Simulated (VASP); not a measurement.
# Na3Cd8W (a cell with a defect) in VASP: further runs

The runs below take Na3Cd8W (a cell with a defect) through single point, with PBE.

Program: VASP 6.6.1. These are calculated values, not measurements. Logs are shortened: lines on timing, memory, paths and dates and some standing lists are left out, and cuts for length are marked.

## Step 1: The crystal as given

The cell holds a defect, 12 atoms: a = 5.818 Å, b = 5.808 Å, c = 8.216 Å, α = 90.12°, β = 90.20°, γ = 90.20°.

The cell was built by a generator and needn't be a form met in nature.

## Step 2: Single point, PBE

Input file INCAR:

```
SYSTEM = Na3Cd8W
PREC     = Accurate       ! precision mode
ENCUT    = 520            ! plane-wave cutoff, eV
EDIFF    = 1E-6           ! SCF threshold, eV
ISMEAR   = 0              ! smearing method
SIGMA    = 0.1            ! smearing width, eV
LREAL    = .False.        ! projectors in reciprocal space
LASPH    = .True.         ! aspherical terms in the spheres
NELM     = 100            ! most SCF steps
ALGO     = Fast           ! electronic algorithm
ISIF     = 2              ! what is computed and relaxed
LWAVE    = .False.        ! write WAVECAR
LCHARG   = .True.         ! write CHGCAR
GGA      = PE             ! functional
LELF     = .True.         ! ELF
LVHAR    = .True.       
NBANDS   = 78             ! bands
```

Input file KPOINTS:

```
regular mesh
0
Gamma
  3 3 2
  0 0 0
```

Input file POSCAR:

```
Na3Cd8W
1.0
   -4.1209890000     -0.0099260000      4.1066030000
    4.1139270000     -0.0061970000      4.0995410000
    0.0037290000      8.2162200000     -0.0161230000
Cd Na W
8 3 1
Direct
    0.0137775807      0.2547480333      0.6075210291
    0.5027530775      0.7513590655      0.1245792468
    0.2384612289      0.4918306668      0.8666241703
    0.7603289388      0.0178135212      0.3758829992
    0.2493687165      0.0035778729      0.3640734311
    0.7269596374      0.5052989670      0.8749277818
    0.0237160318      0.7297416444      0.6400246846
    0.4960186695      0.2431440398      0.1417674119
    0.0061932953      1.0049369459      0.9871994748
    0.0012178783      0.5040139401      0.2733458285
    0.5384780779      0.0464254259      0.7464260489
    0.4921362855      0.4956651386      0.4961176285
```

Potentials or basis: VASP PAW PBE potentials, release 64 (Cd, Na_pv, W_sv).

Launch:

```bash
$ cat potpaw_PBE.64/Cd/POTCAR potpaw_PBE.64/Na_pv/POTCAR potpaw_PBE.64/W_sv/POTCAR > POTCAR
$ mpirun -np 1 vasp_std > vasp.out
```

OUTCAR:

```text
SYSTEM = Na3Cd8W
   PREC = Accurate
   ENCUT = 520
   EDIFF = 1E-6
   ISMEAR = 0
   LREAL = .False.
   LASPH = .True.
   NELM = 100
   ISIF = 2
   GGA = PE

 ion  position               nearest neighbor table
   1  0.014  0.255  0.608-   4 2.77   7 2.77   5 2.83   3 2.84   7 3.06  10 3.11   6 3.12  11 3.23
                            12 3.25  12 3.47
   2  0.503  0.751  0.125-   6 2.82   8 2.86   5 2.87   8 2.96   4 2.98   3 3.01  12 3.40
   3  0.238  0.492  0.867-   7 2.64   6 2.84   1 2.84   6 2.98   2 3.01   8 3.07  11 3.28   9 3.29
                            12 3.39
   4  0.760  0.018  0.376-   1 2.77   8 2.79   5 2.85   5 2.97   2 2.98   7 3.14  10 3.26  12 3.34
                            12 3.55
   5  0.249  0.004  0.364-   8 2.71   1 2.83   4 2.85   2 2.87   4 2.97   7 3.07  12 3.36  12 3.45

   6  0.727  0.505  0.875-   2 2.82   3 2.84   7 2.90   3 2.98   8 2.99  11 3.06   1 3.12  12 3.40

   7  0.024  0.730  0.640-   3 2.64   1 2.77   6 2.90   1 3.06   5 3.07   4 3.14   9 3.27  12 3.27
                            10 3.29  12 3.57
   8  0.496  0.243  0.142-   5 2.71   4 2.79   2 2.86   2 2.96   6 2.99   3 3.07  12 3.26
   9  0.006  0.005  0.987-   7 3.27   3 3.29
  10  0.001  0.504  0.273-   1 3.11   4 3.26   7 3.29
  11  0.538  0.046  0.746-   6 3.06   1 3.23   3 3.28
  12  0.492  0.496  0.496-   1 3.25   8 3.26   7 3.27   4 3.34   5 3.36   3 3.39   6 3.40   2 3.40
                             5 3.45   1 3.47   4 3.55   7 3.57

  LATTYP: Found a triclinic cell.
 ALAT       =     5.8178034569
 B/A-ratio  =     1.7332370657
 C/A-ratio  =     0.9982824579
 COS(alpha) =     0.0002822058
 COS(beta)  =     0.0034981819
 COS(gamma) =     0.5797358800

  Lattice vectors:

 A1 = (   4.1209890000,   0.0099260000,  -4.1066030000)
 A2 = (   4.1247180000,   8.2261460000,  -4.1227260000)
 A3 = (   4.1139270000,  -0.0061970000,   4.0995410000)

Analysis of symmetry for initial positions (statically):
=====================================================================
 Subroutine PRICEL returns:
 Original cell was already a primitive cell.

 Routine SETGRP: Setting up the symmetry group for a
 triclinic supercell.

 Subroutine GETGRP returns: Found  1 space group operations
 (whereof  1 operations were pure point group operations)
 out of a pool of  2 trial point group operations.

The static configuration has the point symmetry C_1 .

Analysis of symmetry for dynamics (positions and initial velocities):
=====================================================================
 Subroutine PRICEL returns:
 Original cell was already a primitive cell.

 Routine SETGRP: Setting up the symmetry group for a
 triclinic supercell.

 Subroutine GETGRP returns: Found  1 space group operations
 (whereof  1 operations were pure point group operations)
 out of a pool of  2 trial point group operations.

The dynamic configuration has the point symmetry C_1 .

 Subroutine INISYM returns: Found  1 space group operations
 (whereof  1 operations are pure point group operations),
 and found     1 'primitive' translations

----------------------------------------------------------------------------------------

                                     Primitive cell

  volume of cell :     277.6120

  direct lattice vectors                    reciprocal lattice vectors
    -4.120989000 -0.009926000  4.106603000    -0.121329866  0.000293993  0.121756078
     4.113927000 -0.006197000  4.099541000     0.121538657  0.000184175  0.121964869
     0.003729000  8.216220000 -0.016123000    -0.000054909  0.121710964  0.000239084

  length of vectors
     5.817803457  5.807811135  8.216236666     0.171888235  0.172183356  0.121711212

  position of ions in fractional coordinates (direct lattice)
     0.013777581  0.254748033  0.607521029
     0.502753078  0.751359065  0.124579247
     0.238461229  0.491830667  0.866624170
     0.760328939  0.017813521  0.375882999
     0.249368717  0.003577873  0.364073431
     0.726959637  0.505298967  0.874927782
     0.023716032  0.729741644  0.640024685
     0.496018670  0.243144040  0.141767412
     0.006193295  0.004936946  0.987199475
     0.001217878  0.504013940  0.273345828
     0.538478078  0.046425426  0.746426049
     0.492136286  0.495665139  0.496117629

  ion indices of the primitive-cell ions
   primitive index   ion index
                 1           1
                 2           2
                 3           3
[... 23 lines left out ...]
    -0.000027455  0.060855482  0.000119542     0.000000000  0.000000000  0.500000000

  Length of vectors
     0.057296078  0.057394452  0.060855606

  Shift w.r.t. Gamma in fractional coordinates (k-lattice)
     0.000000000  0.000000000  0.000000000

 Subroutine IBZKPT returns following result:
 ===========================================

 Found     10 irreducible k-points:

 Following reciprocal coordinates:
            Coordinates               Weight
  0.000000  0.000000  0.000000      1.000000
  0.333333  0.000000  0.000000      2.000000
  0.000000  0.333333 -0.000000      2.000000
  0.333333  0.333333 -0.000000      2.000000
 -0.333333  0.333333 -0.000000      2.000000
  0.000000  0.000000  0.500000      1.000000
  0.333333  0.000000  0.500000      2.000000
  0.000000  0.333333  0.500000      2.000000
  0.333333  0.333333  0.500000      2.000000
 -0.333333  0.333333  0.500000      2.000000
   k-points           NKPTS =     10   k-points in BZ     NKDIM =     10   number of bands    NBANDS=     78
   number of dos      NEDOS =    301   number of ions     NIONS =     12
   total plane-waves  NPLWV = 147456
   dimension x,y,z NGX =    48 NGY =   48 NGZ =   64
   dimension x,y,z NGXF=    96 NGYF=   96 NGZF=  128
   ions per type =               8   3   1
   NGX,Y,Z   is equivalent  to a cutoff of  13.72, 13.74, 12.95 a.u.
   NGXF,Y,Z  is equivalent  to a cutoff of  27.43, 27.48, 25.90 a.u.
 SYSTEM =  Na3Cd8W
   PREC   = accura    normal or accurate (medium, high low for compatibility)
   ISTART =      0    job   : 0-new  1-cont  2-samecut
   ICHARG =      2    charge: 1-file 2-atom 10-const
   ISPIN  =      1    spin polarized calculation?
   LNONCOLLINEAR =      F non collinear calculations
   LSORBIT =      F    spin-orbit coupling
   LASPH  =      T    aspherical Exc in radial PAW
   ENCUT  =  520.0 eV  38.22 Ry    6.18 a.u.  10.82 10.80 15.28*2*pi/ulx,y,z
   NELM   =    100;   NELMIN=  2; NELMDL= -5     # of ELM steps
   EDIFF  = 0.1E-05   stopping-criterion for ELM
   LREAL  =      F    real-space projection
   EDIFFG = 0.1E-04   stopping-criterion for IOM
   NSW    =      0    number of steps for IOM
   IBRION =     -1    ionic relax: 0-MD 1-quasi-New 2-CG
   NFREE  =      0    steps in history (QN), initial steepest desc. (CG)
   ISIF   =      2    stress and relaxation
   ISYM   =      2    0-nonsym 1-usesym 2-fastsym
   POTIM  = 0.5000    time-step for ionic-motion
   TEBEG  =    0.0;   TEEND  =   0.0 temperature during run
   PSTRESS=    0.0 pullay stress
   NELECT =     131.0000    total number of electrons
   NUPDOWN=      -1.0000    fix difference up-down
   EMIN   =  10.00;   EMAX   =-10.00  energy-range for DOS
   EFERMI =   0.00;   METHOD = LEGACY
   ISMEAR =     0;   SIGMA  =   0.10  broadening in eV -4-tet -1-fermi 0-gaus
   EFERMI_NEDOS =   21; number of points for ismear=-14 and -15
   IALGO  =     68    algorithm
   IMIX   =      4    mixing-type and parameters
     AMIX     =   0.40;   BMIX     =  1.00
     AMIX_MAG =   1.60;   BMIX_MAG =  1.00
  volume/ion in A,a.u.               =      23.13       156.12
  Fermi-wavevector in a.u.,A,eV,Ry     =   1.274537  2.408526 22.101915  1.624445
  Thomas-Fermi vector in A             =   2.407300
   LORBIT       =      0    0 simple, 1 ext, 2 COOP (PROOUT), +10 PAW based schemes
   GGA     = PE    functional components
   LHFCALC =     F    Hartree Fock is set to
   AEXX    =    0.0000 exact exchange contribution
   IVDW    =     0    specifies the selected vdW correction
   LEPSILON=     F    determine dielectric tensor
   LRPA    =     F    only Hartree local field effects (RPA)
 non-spin polarized calculation
 RMM-DIIS sequential band-by-band and
 Gauss-broadening in eV      SIGMA  =   0.10
  energy-cutoff  :      520.00
  volume of cell :      277.61
 maximum number of plane-waves:      7483
 NGX is ok and might be reduce to    48
   NGX = 21   NGY = 21   NGZ = 31

 number of electron     130.9999975 magnetization

 Free energy of the ion-electron system (eV)
  ---------------------------------------------------
  ext. energy  EPLUGINS =         0.00000000
  ---------------------------------------------------
  free energy    TOTEN  =       -18.91599884 eV

  energy without entropy =      -18.87701994  energy(sigma->0) =      -18.89650939

 E-fermi :   2.3489     XC(G=0):  -9.9877

 val. band max:        2.3293890187   @ k =  -0.3333   0.3333  -0.0000
 cond. band min:       2.3522267240   @ k =   0.3333   0.3333  -0.0000
 fundamental gap:      0.0228377053
 Fermi energy:         2.3489243461

 k-point     1 :       0.0000    0.0000    0.0000
  band No.  band energies     occupation
      1     -71.8155      2.00000
      2     -35.9645      2.00000
      3     -35.9357      2.00000
      4     -35.8971      2.00000
      5     -21.9629      2.00000
      6     -21.9559      2.00000
[... 789 lines left out ...]
     76       5.8645      0.00000
     77       5.9229      0.00000
 [bands above 77 left out]

------------------------ aborting loop because EDIFF is reached ----------------------------------------

  FORCE on cell =-STRESS in cart. coord.  units (eV):
  Direction    XX          YY          ZZ          XY          YZ          ZX
  --------------------------------------------------------------------------------------
  -------------------------------------------------------------------------------------
  Total        0.3456451      2.1039105      0.7550414     -0.8232426      0.4096533      0.6161188
  in kB        1.9948154     12.1422609      4.3575567     -4.7511652      2.3642245      3.5557953
  external PRESSURE =       6.1648777 kB  Pullay stress =       0.0000000 kB

 VOLUME and BASIS-vectors are now :
 -----------------------------------------------------------------------------
  energy-cutoff  :      520.00
  volume of cell :      277.61
      direct lattice vectors                 reciprocal lattice vectors
    -4.120989000 -0.009926000  4.106603000    -0.121329866  0.000293993  0.121756078
     4.113927000 -0.006197000  4.099541000     0.121538657  0.000184175  0.121964869
     0.003729000  8.216220000 -0.016123000    -0.000054909  0.121710964  0.000239084

 POSITION                                       TOTAL-FORCE (eV/Angst)
 -----------------------------------------------------------------------------------
      0.99350      4.98981      1.09113         0.024668      0.191780      0.082257
      1.01966      1.01392      5.14283        -0.235308      0.495893     -0.264831
      1.04389      7.11496      2.98157        -0.704848      0.658859      0.226132
     -3.05862      3.08068      3.18934         0.045946      0.376311     -0.762222
     -1.01157      2.98881      1.03286        -0.538880      0.806327     -0.180585
     -0.91377      7.17825      5.04272        -0.194904     -0.599685      0.162877
      2.90676      5.25383      3.07868         0.938006     -1.255722      0.432269
     -1.04328      1.15836      3.03145         0.659890     -0.414573      0.816860
     -0.00153      8.11096      0.02976        -0.018622      0.149496     -0.020335
      2.06948      2.24273      2.06682         0.117863     -0.283932      0.061502
     -2.02529      6.12717      2.38960        -0.118173     -0.136521     -0.522005
      0.01289      4.06826      4.04501         0.024364      0.011766     -0.031919
 -----------------------------------------------------------------------------------
    total drift:                               -0.000042     -0.000141      0.000146

  FREE ENERGIE OF THE ION-ELECTRON SYSTEM (eV)
  ---------------------------------------------------
  free  energy   TOTEN  =       -18.9159988374 eV

  energy  without entropy=      -18.8770199374  energy(sigma->0) =      -18.89650939
```

It took 3 min on 1 thread of Intel Xeon 6975P-C (Granite Rapids), shared host; peak memory 0.47 GiB.

Results:

```
Free energy            : -18.9160 eV
Pressure               : 0.6 GPa
Largest force          : 1.626 eV/Å
Band gap on the k mesh : none (metal or under the smearing width)
```

Forces in eV/Å, atoms in the order of the input:
```
Cd   0.025  0.192  0.082
Cd  -0.235  0.496 -0.265
Cd  -0.705  0.659  0.226
Cd   0.046  0.376 -0.762
Cd  -0.539  0.806 -0.181
Cd  -0.195 -0.600  0.163
Cd   0.938 -1.256  0.432
Cd   0.660 -0.415  0.817
Na  -0.019  0.149 -0.020
Na   0.118 -0.284  0.062
Na  -0.118 -0.137 -0.522
W    0.024  0.012 -0.032
```

Stress tensor (GPa, compression positive):
```
 0.20 -0.48  0.36
-0.48  1.21  0.24
 0.36  0.24  0.44
```

Levels at points of the mesh, in eV from the Fermi level:
| k point | band 62 | band 63 | band 64 | band 65 | band 66 | band 67 | band 68 | band 69 |
| --- | --- | --- | --- | --- | --- | --- | --- | --- |
| (0.00, 0.00, 0.00) | -1.02 | -0.99 | -0.60 | -0.42 | -0.26 | 0.32 | 0.39 | 0.46 |
| (0.00, 0.00, 0.50) | -1.48 | -1.35 | -0.84 | -0.51 | -0.08 | 0.30 | 0.36 | 1.33 |

Caveat: the k mesh is coarse (spacing up to 0.38 Å⁻¹), so the values aren't converged. The run has no spin-orbit coupling, so splittings on W are missing.

## Step 3: Single point, PBE

Input file INCAR:

```
  PREC = Accurate
  ENCUT = 520
  EDIFF = 1E-6
  ISMEAR = 0
  SIGMA = 0.1
  LREAL = F
  LASPH = T
  NELM = 100
  ALGO = Fast
  ISIF = 2
  LWAVE = F
  LCHARG = F
  GGA = PE
  NBANDS = 78
```

Input file KPOINTS:

```
Automatic mesh
0
Gamma
  3 3 2
```

Input file POSCAR:

```
Na3Cd8W
1.0
   -4.1209890000     -0.0099260000      4.1066030000
    4.1139270000     -0.0061970000      4.0995410000
    0.0037290000      8.2162200000     -0.0161230000
Cd Na W
8 3 1
Direct
    0.0219352466      0.2581351310      0.6019911094
    0.5071015168      0.7517000408      0.1350708446
    0.2389749819      0.4932210867      0.8620879865
    0.7628750378      0.0207194959      0.3784247131
    0.2527178112     -0.0059434450      0.3599407812
    0.7126429811      0.5115648121      0.8660748935
    0.0292119102      0.7141294660      0.6469480391
    0.4861287550      0.2398483232      0.1514506250
    0.0029607263      1.0166629886      0.9817113769
   -0.0083711438      0.5081473933      0.2956092823
    0.5542180849      0.0795612735      0.7372916268
    0.4916463837      0.4981838284      0.4911334321
```

Potentials or basis: VASP PAW PBE potentials, release 64 (Cd, Na_pv, W_sv).

Launch:

```bash
$ cat potpaw_PBE.64/Cd/POTCAR potpaw_PBE.64/Na_pv/POTCAR potpaw_PBE.64/W_sv/POTCAR > POTCAR
$ mpirun -np 1 vasp_std > vasp.out
```

Run time: 2.2 min. Hardware: 1 thread of Intel Xeon 6975P-C (Granite Rapids), shared host; peak memory 0.47 GiB.

Results (log left out):

* Free energy: -18.2966 eV
* Pressure: 2.2 GPa
* Largest force: 3.033 eV/Å
* Band gap on the k mesh: none (metal or under the smearing width)

Forces on the atoms (eV/Å):
```
Cd  -0.500  0.217 -0.249
Cd  -0.658  0.086 -0.487
Cd  -1.203  1.577  0.151
Cd  -0.071  0.405 -0.708
Cd  -0.265  1.419 -0.702
Cd  -0.129 -0.277  0.442
Cd   2.089 -1.955  1.009
Cd   0.907 -0.945  1.414
Na  -0.093  0.218 -0.057
Na   0.112 -0.689  0.120
Na  -0.297 -0.065 -0.943
W    0.109  0.009  0.009
```

Stress tensor (GPa, compression positive):
```
 1.73 -0.87  0.56
-0.87  2.82  0.22
 0.56  0.22  2.05
```

Levels at points of the mesh, in eV from the Fermi level:
| k point | band 63 | band 64 | band 65 | band 66 | band 67 | band 68 | band 69 | band 70 |
| --- | --- | --- | --- | --- | --- | --- | --- | --- |
| (0.00, 0.00, 0.00) | -1.03 | -0.63 | -0.38 | -0.25 | 0.37 | 0.46 | 0.54 | 1.60 |
| (0.00, 0.00, 0.50) | -1.31 | -0.85 | -0.54 | -0.09 | 0.33 | 0.44 | 1.35 | 1.63 |

Caveat: the k mesh is coarse (spacing up to 0.38 Å⁻¹), so the values aren't converged. The run has no spin-orbit coupling, so splittings on W are missing.

## Step 4: Single point, PBE

Input file INCAR:

```
SYSTEM = Na3Cd8W
PREC = Accurate ; ENCUT = 520
EDIFF = 1E-6 ; ISMEAR = 0
SIGMA = 0.1 ; LREAL = .False.
LASPH = .True. ; NELM = 100
ALGO = Fast ; ISIF = 2
LWAVE = .False. ; LCHARG = .False.
GGA = PE ; NBANDS = 78
```

Input file KPOINTS:

```
regular mesh
0
Gamma
  3 3 2
  0 0 0
```

Input file POSCAR:

```
Na3Cd8W
1.0
   -4.1209890000     -0.0099260000      4.1066030000
    4.1139270000     -0.0061970000      4.0995410000
    0.0037290000      8.2162200000     -0.0161230000
Cd Na W
8 3 1
Direct
    0.0312650494      0.2588484564      0.5972837169
    0.5121911355      0.7475266252      0.1461701892
    0.2445733911      0.4907081570      0.8634268014
    0.7627176022      0.0205759537      0.3826433864
    0.2546686034     -0.0193943939      0.3613929098
    0.7005459271      0.5192223259      0.8558096350
    0.0307315124      0.7101929503      0.6463585574
    0.4780276119      0.2456420198      0.1577347181
    0.0003388892      1.0255474407      0.9804914768
   -0.0179194164      0.5167213747      0.3044428282
    0.5573347135      0.0885208279      0.7267363420
    0.4908630453      0.5010274947      0.4861012940
```

Launch:

```bash
$ cat potpaw_PBE.64/Cd/POTCAR potpaw_PBE.64/Na_pv/POTCAR potpaw_PBE.64/W_sv/POTCAR > POTCAR
$ mpirun -np 1 vasp_std > vasp.out
```

Wall time 2.6 min (1 thread of Intel Xeon 6975P-C (Granite Rapids), shared host); peak memory 0.48 GiB.

The run converged. Its results:

```
Free energy            : -18.2465 eV
Pressure               : 2.8 GPa
Largest force          : 2.882 eV/Å
Band gap on the k mesh : none (metal or under the smearing width)
```

Forces in eV/Å, atoms in the order of the input:
```
Cd  -0.630  0.331 -0.255
Cd  -0.789 -0.305 -0.427
Cd  -0.722  1.462 -0.191
Cd   0.005  0.271 -0.605
Cd  -0.053  1.507 -0.718
Cd  -0.319 -0.189  0.806
Cd   2.062 -1.676  1.117
Cd   0.759 -0.888  1.283
Na  -0.125  0.218 -0.103
Na  -0.004 -0.879  0.084
Na  -0.366  0.063 -1.016
W    0.182  0.086  0.025
```

Stress tensor (GPa, compression positive):
```
 2.34 -0.51  0.35
-0.51  3.23  0.23
 0.35  0.23  2.92
```

Levels at points of the mesh, in eV from the Fermi level:
```tsv
k point	band 63	band 64	band 65	band 66	band 67	band 68	band 69	band 70
(0.00, 0.00, 0.00)	-1.05	-0.66	-0.38	-0.23	0.38	0.52	0.61	1.60
(0.00, 0.00, 0.50)	-1.29	-0.87	-0.58	-0.12	0.33	0.53	1.41	1.70
```

Caveat: the k mesh is coarse (spacing up to 0.38 Å⁻¹), so the values aren't converged. The run has no spin-orbit coupling, so splittings on W are missing.
